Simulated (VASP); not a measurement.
Method: PBEsol GGA, VASP's PBE PAW potentials (set 64) (plane waves; VASP).

VASP input:

INCAR:
```
! general
SYSTEM =FeRuO3
PREC   =Accurate
ENCUT  =400
LREAL  =.FALSE.
LASPH  =.TRUE.   ! aspherical one-centre terms

! electronic loop
EDIFF  =1E-6   ! SCF stop (eV)
NELM   =100   ! most electronic steps
ALGO   =Normal
LMAXMIX=4

! smearing
ISMEAR =0   ! Gaussian
SIGMA  =0.2   ! width (eV)

! functional
GGA    =PS   ! PBEsol

! spin
ISPIN  =2   ! spin-polarised
MAGMOM =4.0 0.0 0.0 0.0 0.0

! ions
IBRION =2
NSW    =50
ISIF   =3   ! ions, shape and volume
EDIFFG =-0.01   ! ionic stop

! output
LWAVE  =.FALSE.
LCHARG =.FALSE.
LORBIT =11
```

POSCAR:
```
FeRuO3
1
    3.6394680000     0.0000000000     0.0000000000
    0.0000000000     3.6394680000     0.0000000000
    0.0000000000     0.0000000000     3.6394680000
Fe Ru O
1 1 3
Direct
  0.0000000000   0.0000000000   0.0000000000
  0.5000000000   0.5000000000   0.5000000000
  0.0000000000   0.5000000000   0.5000000000
  0.5000000000   0.5000000000   0.0000000000
  0.5000000000   0.0000000000   0.5000000000
```

KPOINTS:
```
Automatic mesh
0
Gamma
5 5 5
0 0 0
```

POTCAR, in this order: Fe Ru_pv O (PBE.64 set). Program: vasp_std.

At this cut-off the stress carries a Pulay error, which pulls relaxed volumes low. Energy and stress use the plane-wave basis of the starting cell. Only Fe was given a starting moment, and other spin orders were not tried in this run.

**Question.** Estimate the energy per atom (σ→0), cell moment, volume per atom, band gap (on the k-mesh).

**Answer.** 
```json
{
 "energy per atom (σ→0)": "-7.230 eV/atom",
 "cell_moment": "2.50 μB",
 "band gap (on the k-mesh)": "none (metal, semimetal or under 0.01 eV)",
 "volume_per_atom": "10.53 Å³/atom"
}
```

**OSZICAR**
```
...
DAV:   3    -0.361777411044E+02    0.15609E+00   -0.56061E-01  1330   0.564E+00    0.669E-01
DAV:   4    -0.361940434946E+02   -0.16302E-01   -0.90410E-03  1112   0.763E-01    0.333E-01
DAV:   5    -0.361948157154E+02   -0.77222E-03   -0.80444E-04  1122   0.256E-01    0.182E-01
DAV:   6    -0.361948605831E+02   -0.44868E-04   -0.58362E-05  1322   0.929E-02    0.123E-01
DAV:   7    -0.361948495856E+02    0.10997E-04   -0.10554E-04  1326   0.711E-02    0.172E-02
DAV:   8    -0.361948576870E+02   -0.81014E-05   -0.13220E-05  1260   0.294E-02    0.230E-02
DAV:   9    -0.361948569303E+02    0.75672E-06   -0.52518E-06   574   0.150E-02
   4 F= -.36194857E+02 E0= -.36149315E+02  d E =-.397357E+00  mag=     2.5035
```

The structure was generated: FeRuO3 was put into an ordered model structure, which need not be its known phase. This run relaxes it. Symmetry was kept, so distortions that lower it aren't found. The k-mesh is coarse (spacing up to 0.34 per Å, 2π included), so the numbers may not be converged in it. The run is one of a series of settings (EDIFFG = -0.01, IBRION = 2, ISIF = 3, NSW = 50 against the base run), some of them coarse on purpose. The run ended ferrimagnetic, with about 3.39 μB on Fe and −0.80 μB on Ru. VASP warned during the run that the highest band was occupied at some k-points, which calls for a check with more bands.
